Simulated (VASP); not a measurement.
# Be5Zn3Se8 (P1) in VASP: single point with PBEsol

Aim: the single point of Be5Zn3Se8 with PBEsol.

All numbers are computed with VASP 6.6.1; they aren't measurements. Logs are shortened: lines on timing, memory, paths and dates and some standing lists are left out, and cuts for length are marked.

## Step 1: The cell of the first run

The typed cell holds 64 atoms: a = 10.644 Å, b = 10.644 Å, c = 10.644 Å, α = 90.00°, β = 90.00°, γ = 90.00°.

## Step 2: Single point, PBEsol

Input file INCAR:

```
SYSTEM = Be5Zn3Se8
PREC = Accurate
ENCUT = 520
EDIFF = 1E-6
ISMEAR = -1
SIGMA = 0.05
LREAL = Auto
LASPH = .TRUE.
NELM = 80
ALGO = Normal
ISIF = 2
LWAVE = .FALSE.
LCHARG = .FALSE.
GGA = PS
ISYM = 0
NBANDS = 226
```

Input file KPOINTS:

```
Automatic mesh
0
Gamma
  1 1 1
  0.25 0.25 0.25
```

Input file POSCAR:

```
Be5Zn3Se8
1.0
   10.6440504034      0.0000000000      0.0000000000
    0.0000000000     10.6440504034      0.0000000000
    0.0000000000      0.0000000000     10.6440504034
Zn Be Se
12 20 32
Direct
    0.0002320000      0.0012770000      0.9990980000
    0.0016740000      0.5031020000      0.9959800000
    0.5012880000      0.0040490000      0.5017680000
    0.4986490000      0.4975500000      0.0009440000
    0.2526500000      0.7513750000      0.9967460000
    0.7441700000      0.2479390000      0.0018180000
    0.7524190000      0.7521130000      0.5035600000
    0.2526890000      0.0043520000      0.2533150000
    0.7460470000      0.4986260000      0.2553230000
    0.0034510000      0.2522630000      0.7433140000
    0.0005850000      0.7529570000      0.2531730000
    0.5018510000      0.7517030000      0.7506000000
    0.0005770000      0.0035380000      0.5023030000
    0.0040030000      0.4966210000      0.5023280000
    0.5019180000      0.0039620000      0.0001820000
    0.4939680000      0.4943380000      0.4990720000
    0.2555020000      0.2504460000      0.9998080000
    0.2493450000      0.2546290000      0.5002520000
    0.2469840000      0.7444560000      0.5024390000
    0.7497310000      0.2498380000      0.4995920000
    0.7472580000      0.7562120000      0.9959660000
    0.2498210000      0.0013470000      0.7451520000
    0.2525600000      0.4949090000      0.2581620000
    0.2490290000      0.4955390000      0.7413840000
    0.7457750000      0.0020880000      0.2501270000
    0.7502040000      0.0019500000      0.7490750000
    0.7481340000      0.4999140000      0.7420160000
    0.0020050000      0.2501110000      0.2565760000
    0.9986340000      0.7506160000      0.7443550000
    0.4959920000      0.2503190000      0.2537300000
    0.4981700000      0.2498170000      0.7473160000
    0.5001830000      0.7503040000      0.2485160000
    0.1254550000      0.1407520000      0.1246960000
    0.1347600000      0.1210270000      0.6147650000
    0.1365340000      0.6183240000      0.1357860000
    0.1230970000      0.6213220000      0.6249960000
    0.6136140000      0.1213350000      0.1357120000
    0.6335910000      0.1325660000      0.6327160000
    0.6259200000      0.6390450000      0.1229850000
    0.6208470000      0.6102140000      0.6202560000
    0.3702850000      0.3676810000      0.1347590000
    0.3729380000      0.3730420000      0.6233900000
    0.3891850000      0.8774520000      0.1239120000
    0.3615210000      0.8738620000      0.6228310000
    0.8821570000      0.3671940000      0.1328800000
    0.8694500000      0.3823150000      0.6152650000
    0.8607910000      0.8763960000      0.1254950000
    0.8817450000      0.8863350000      0.6318960000
    0.3747790000      0.1438250000      0.3796900000
    0.3763100000      0.1241470000      0.8741430000
    0.3761020000      0.6248690000      0.3762760000
    0.3657480000      0.6133790000      0.8625640000
    0.8747910000      0.1241050000      0.3760190000
    0.8678280000      0.1210300000      0.8650220000
    0.8851340000      0.6159430000      0.3857840000
    0.8655570000      0.6336210000      0.8646750000
    0.1254100000      0.3748000000      0.3800340000
    0.1423450000      0.3742870000      0.8727930000
    0.1260360000      0.8770350000      0.3916950000
    0.1244830000      0.8754290000      0.8584530000
    0.6145930000      0.3655620000      0.3824550000
    0.6247380000      0.3753710000      0.8586550000
    0.6242970000      0.8745330000      0.3630130000
    0.6310330000      0.8870220000      0.8797390000
```

Potentials or basis: VASP PAW PBE potentials, release 64 (Zn, Be, Se).

On the command line:

```console
$ cat potpaw_PBE.64/Zn/POTCAR potpaw_PBE.64/Be/POTCAR potpaw_PBE.64/Se/POTCAR > POTCAR
$ mpirun -np 1 vasp_std > vasp.out
```

OUTCAR:

```text
SYSTEM = Be5Zn3Se8
   PREC = Accurate
   ENCUT = 520
   EDIFF = 1E-6
   ISMEAR = -1
   LREAL = Auto
   LASPH = .TRUE.
   NELM = 80
   ISIF = 2
   GGA = PS
   ISYM = 0

 ion  position               nearest neighbor table
   1  0.000  0.001  0.999-  54 2.38  33 2.40  47 2.40  60 2.41
   2  0.002  0.503  0.996-  35 2.40  45 2.42  58 2.42  56 2.45
   3  0.501  0.004  0.502-  49 2.39  44 2.41  63 2.41  38 2.41
   4  0.499  0.498  0.001-  52 2.39  62 2.41  39 2.41  41 2.41
   5  0.253  0.751  0.997-  52 2.38  35 2.39  43 2.40  60 2.40
   6  0.744  0.248  0.002-  54 2.38  45 2.39  62 2.40  37 2.40
[... 56 lines left out ...]
  63  0.624  0.875  0.363-  25 2.23  32 2.23   7 2.41   3 2.41
  64  0.631  0.887  0.880-  21 2.24  26 2.24  15 2.25  12 2.42

IMPORTANT INFORMATION: All symmetrisations will be switched off!
NOSYMM: (Re-)initialisation of all symmetry stuff for point group C_1.

----------------------------------------------------------------------------------------

                                     Primitive cell

  volume of cell :    1205.9263

  direct lattice vectors                    reciprocal lattice vectors
    10.644050403  0.000000000  0.000000000     0.093949198  0.000000000  0.000000000
     0.000000000 10.644050403  0.000000000     0.000000000  0.093949198  0.000000000
     0.000000000  0.000000000 10.644050403     0.000000000  0.000000000  0.093949198

  length of vectors
    10.644050403 10.644050403 10.644050403     0.093949198  0.093949198  0.093949198

  position of ions in fractional coordinates (direct lattice)
     0.000232000  0.001277000  0.999098000
     0.001674000  0.503102000  0.995980000
     0.501288000  0.004049000  0.501768000
     0.498649000  0.497550000  0.000944000
     0.252650000  0.751375000  0.996746000
     0.744170000  0.247939000  0.001818000
[... 56 lines left out ...]
     0.624297000  0.874533000  0.363013000
     0.631033000  0.887022000  0.879739000

  ion indices of the primitive-cell ions
   primitive index   ion index
                 1           1
                 2           2
                 3           3
                 4           4
                 5           5
                 6           6
[... 56 lines left out ...]
                63          63
                64          64

----------------------------------------------------------------------------------------

 KPOINTS: Automatic mesh

Automatic generation of k-mesh.
 Grid dimensions read from file:
 generate k-points for:    1    1    1

 Generating k-lattice:

  Cartesian coordinates                     Fractional coordinates (reciprocal lattice)
     0.093949198  0.000000000  0.000000000     1.000000000  0.000000000  0.000000000
     0.000000000  0.093949198  0.000000000     0.000000000  1.000000000  0.000000000
     0.000000000  0.000000000  0.093949198     0.000000000  0.000000000  1.000000000

  Length of vectors
     0.093949198  0.093949198  0.093949198

  Shift w.r.t. Gamma in fractional coordinates (k-lattice)
     0.250000000  0.250000000  0.250000000

 Subroutine IBZKPT returns following result:
 ===========================================

 Found      4 irreducible k-points:

 Following reciprocal coordinates:
            Coordinates               Weight
  0.250000  0.250000  0.250000      2.000000
 -0.250000  0.250000  0.250000      2.000000
 -0.250000 -0.250000  0.250000      2.000000
  0.250000 -0.250000  0.250000      2.000000
   k-points           NKPTS =      4   k-points in BZ     NKDIM =      4   number of bands    NBANDS=    226
   number of dos      NEDOS =    301   number of ions     NIONS =     64
   total plane-waves  NPLWV = 512000
   dimension x,y,z NGX =    80 NGY =   80 NGZ =   80
   dimension x,y,z NGXF=   160 NGYF=  160 NGZF=  160
   ions per type =              12  20  32
   NGX,Y,Z   is equivalent  to a cutoff of  12.49, 12.49, 12.49 a.u.
   NGXF,Y,Z  is equivalent  to a cutoff of  24.99, 24.99, 24.99 a.u.
 SYSTEM =  Be5Zn3Se8
   PREC   = accura    normal or accurate (medium, high low for compatibility)
   ISTART =      0    job   : 0-new  1-cont  2-samecut
   ICHARG =      2    charge: 1-file 2-atom 10-const
   ISPIN  =      1    spin polarized calculation?
   LNONCOLLINEAR =      F non collinear calculations
   LSORBIT =      F    spin-orbit coupling
   LASPH  =      T    aspherical Exc in radial PAW
   ENCUT  =  520.0 eV  38.22 Ry    6.18 a.u.  19.79 19.79 19.79*2*pi/ulx,y,z
   NELM   =     80;   NELMIN=  2; NELMDL= -5     # of ELM steps
   EDIFF  = 0.1E-05   stopping-criterion for ELM
   LREAL  =      T    real-space projection
   EDIFFG = 0.1E-04   stopping-criterion for IOM
   NSW    =      0    number of steps for IOM
   IBRION =     -1    ionic relax: 0-MD 1-quasi-New 2-CG
   NFREE  =      0    steps in history (QN), initial steepest desc. (CG)
   ISIF   =      2    stress and relaxation
   ISYM   =      0    0-nonsym 1-usesym 2-fastsym
   POTIM  = 0.5000    time-step for ionic-motion
   TEBEG  =    0.0;   TEEND  =   0.0 temperature during run
   PSTRESS=    0.0 pullay stress
   NELECT =     376.0000    total number of electrons
   NUPDOWN=      -1.0000    fix difference up-down
   EMIN   =  10.00;   EMAX   =-10.00  energy-range for DOS
   EFERMI =   0.00;   METHOD = LEGACY
   ISMEAR =    -1;   SIGMA  =   0.05  broadening in eV -4-tet -1-fermi 0-gaus
   EFERMI_NEDOS =   21; number of points for ismear=-14 and -15
   IALGO  =     38    algorithm
   IMIX   =      4    mixing-type and parameters
     AMIX     =   0.40;   BMIX     =  1.00
     AMIX_MAG =   1.60;   BMIX_MAG =  1.00
  volume/ion in A,a.u.               =      18.84       127.16
  Fermi-wavevector in a.u.,A,eV,Ry     =   1.110104  2.097793 16.766894  1.232332
  Thomas-Fermi vector in A             =   2.246652
   LORBIT       =      0    0 simple, 1 ext, 2 COOP (PROOUT), +10 PAW based schemes
   GGA     = PS    functional components
   LHFCALC =     F    Hartree Fock is set to
   AEXX    =    0.0000 exact exchange contribution
   IVDW    =     0    specifies the selected vdW correction
   LEPSILON=     F    determine dielectric tensor
   LRPA    =     F    only Hartree local field effects (RPA)
 non-spin polarized calculation
  energy-cutoff  :      520.00
  volume of cell :     1205.93
 maximum number of plane-waves:     32390
   NGX = 39   NGY = 39   NGZ = 39

 number of electron     375.9999925 magnetization

 Free energy of the ion-electron system (eV)
  ---------------------------------------------------
  ext. energy  EPLUGINS =         0.00000000
  ---------------------------------------------------
  free energy    TOTEN  =      -268.50453365 eV

  energy without entropy =     -268.50453365  energy(sigma->0) =     -268.50453365

 E-fermi :   3.8631     XC(G=0):  -9.6530

 val. band max:        2.6079379878   @ k =   0.2500  -0.2500   0.2500
 cond. band min:       5.6002270561   @ k =   0.2500  -0.2500   0.2500
 fundamental gap:      2.9922890683
 Fermi energy:         3.8630572911

 k-point     1 :       0.2500    0.2500    0.2500
  band No.  band energies     occupation
      1     -10.9152      2.00000
      2     -10.6082      2.00000
      3     -10.5920      2.00000
      4     -10.5608      2.00000
      5     -10.3217      2.00000
      6     -10.3085      2.00000
[... 192 lines left out ...]
    199       6.5882      0.00000
    200       6.6681      0.00000

 k-point     2 :      -0.2500    0.2500    0.2500
  band No.  band energies     occupation
      1     -10.9147      2.00000
      2     -10.6299      2.00000
      3     -10.5753      2.00000
      4     -10.5540      2.00000
      5     -10.3335      2.00000
      6     -10.2962      2.00000
[... 192 lines left out ...]
    199       6.5927      0.00000
    200       6.6925      0.00000

 k-point     3 :      -0.2500   -0.2500    0.2500
  band No.  band energies     occupation
      1     -10.9146      2.00000
      2     -10.6214      2.00000
      3     -10.5849      2.00000
      4     -10.5572      2.00000
      5     -10.3268      2.00000
      6     -10.2956      2.00000
[... 192 lines left out ...]
    199       6.6317      0.00000
    200       6.6774      0.00000

 k-point     4 :       0.2500   -0.2500    0.2500
  band No.  band energies     occupation
      1     -10.9152      2.00000
      2     -10.6102      2.00000
      3     -10.5906      2.00000
      4     -10.5608      2.00000
      5     -10.3219      2.00000
      6     -10.3080      2.00000
[... 192 lines left out ...]
    199       6.5918      0.00000
    200       6.6751      0.00000
 [bands above 200 left out]

------------------------ aborting loop because EDIFF is reached ----------------------------------------

  FORCE on cell =-STRESS in cart. coord.  units (eV):
  Direction    XX          YY          ZZ          XY          YZ          ZX
  --------------------------------------------------------------------------------------
  -------------------------------------------------------------------------------------
  Total        2.1999194      2.3001434      2.2060322      0.2948819     -0.0603740      0.3725046
  in kB        2.9227831      3.0559393      2.9309044      0.3917761     -0.0802121      0.4949046
  external PRESSURE =       2.9698756 kB  Pullay stress =       0.0000000 kB

 VOLUME and BASIS-vectors are now :
 -----------------------------------------------------------------------------
  energy-cutoff  :      520.00
  volume of cell :     1205.93
      direct lattice vectors                 reciprocal lattice vectors
    10.644050403  0.000000000  0.000000000     0.093949198  0.000000000  0.000000000
     0.000000000 10.644050403  0.000000000     0.000000000  0.093949198  0.000000000
     0.000000000  0.000000000 10.644050403     0.000000000  0.000000000  0.093949198

 POSITION                                       TOTAL-FORCE (eV/Angst)
 -----------------------------------------------------------------------------------
      0.00247      0.01359     10.63445        -0.010683     -0.018630     -0.010958
      0.01782      5.35504     10.60126        -0.021764     -0.017067     -0.014147
      5.33573      0.04310      5.34084        -0.007477     -0.019743     -0.006459
      5.30765      5.29595      0.01005        -0.017540     -0.009994     -0.018673
      2.68922      7.99767     10.60941        -0.012992     -0.010204     -0.016024
      7.92098      2.63908      0.01935        -0.019694     -0.019507     -0.017801
[... 56 lines left out ...]
      6.64505      9.30857      3.86393         0.018533      0.020706      0.000468
      6.71675      9.44151      9.36399        -0.034144     -0.031585     -0.047289
 -----------------------------------------------------------------------------------
    total drift:                               -0.007804     -0.014544     -0.033580

  FREE ENERGIE OF THE ION-ELECTRON SYSTEM (eV)
  ---------------------------------------------------
  free  energy   TOTEN  =      -268.5045336539 eV

  energy  without entropy=     -268.5045336538  energy(sigma->0) =     -268.50453365
```

Run time: 52 min. Hardware: 1 thread of Oxide Virtual Turin-like, shared host; peak memory 1.4 GiB.

What came out:

| Item | Value |
| --- | --- |
| Free energy | -268.5045 eV |
| Pressure | 0.3 GPa |
| Largest force | 0.083 eV/Å |
| Band gap on the k mesh | 2.99 eV |

Forces in eV/Å, atoms in the order of the input:
```
Zn  -0.011 -0.019 -0.011
Zn  -0.022 -0.017 -0.014
Zn  -0.007 -0.020 -0.006
Zn  -0.018 -0.010 -0.019
Zn  -0.013 -0.010 -0.016
Zn  -0.020 -0.020 -0.018
Zn  -0.022 -0.002 -0.004
Zn  -0.014 -0.007 -0.013
Zn  -0.011 -0.016 -0.016
Zn  -0.014 -0.018 -0.013
Zn  -0.014 -0.005 -0.016
Zn  -0.011 -0.011 -0.015
Be   0.026  0.029  0.007
Be   0.029  0.020  0.035
Be   0.008  0.030  0.028
Be   0.018  0.009  0.003
Be   0.021  0.012  0.028
Be   0.018  0.024  0.038
Be   0.011  0.012  0.010
Be   0.018  0.025  0.002
Be   0.020  0.006  0.015
Be   0.017  0.019  0.027
Be   0.027  0.027  0.017
Be   0.007  0.015  0.009
Be   0.026  0.019  0.018
Be   0.010  0.016  0.012
Be   0.012  0.022  0.019
Be   0.026  0.025  0.031
Be   0.017  0.002  0.016
Be   0.034  0.026  0.007
Be   0.006  0.019  0.008
Be   0.010  0.008  0.021
Se  -0.023  0.020 -0.028
Se   0.002 -0.016 -0.022
Se   0.003 -0.014  0.004
Se  -0.029 -0.031 -0.013
Se  -0.024 -0.029  0.006
Se  -0.026 -0.043 -0.012
Se  -0.025  0.019 -0.029
Se   0.023 -0.017  0.026
Se  -0.023 -0.023  0.015
Se  -0.025 -0.031 -0.009
Se   0.029 -0.016 -0.034
Se  -0.003  0.014  0.026
Se   0.029 -0.018  0.012
Se  -0.016  0.011 -0.029
Se  -0.002  0.008  0.024
Se  -0.041 -0.031 -0.026
Se  -0.040 -0.001 -0.040
Se  -0.015 -0.017 -0.015
Se  -0.019 -0.018 -0.023
Se   0.055  0.051  0.035
Se  -0.023 -0.020 -0.010
Se   0.041  0.042  0.042
Se   0.006 -0.018  0.010
Se  -0.011  0.018 -0.002
Se  -0.036 -0.034 -0.026
Se   0.016 -0.022 -0.028
Se  -0.022 -0.008  0.030
Se   0.019  0.008 -0.019
Se   0.001 -0.007  0.022
Se   0.008  0.023 -0.027
Se   0.019  0.021  0.000
Se  -0.034 -0.032 -0.047
```

Levels at points of the mesh, in eV from the valence-band top:
```
           k point  band 185  band 186  band 187  band 188  band 189  band 190  band 191  band 192
(0.25, 0.25, 0.25)     -0.44     -0.36     -0.03      0.00      3.00      3.09      3.11      3.45
```

Caveat: the k points lie up to 0.59 Å⁻¹ apart; the PAW data sets were made with another functional, which shifts forces and pressure a little; a shifted mesh leaves out Γ, where band edges can lie.
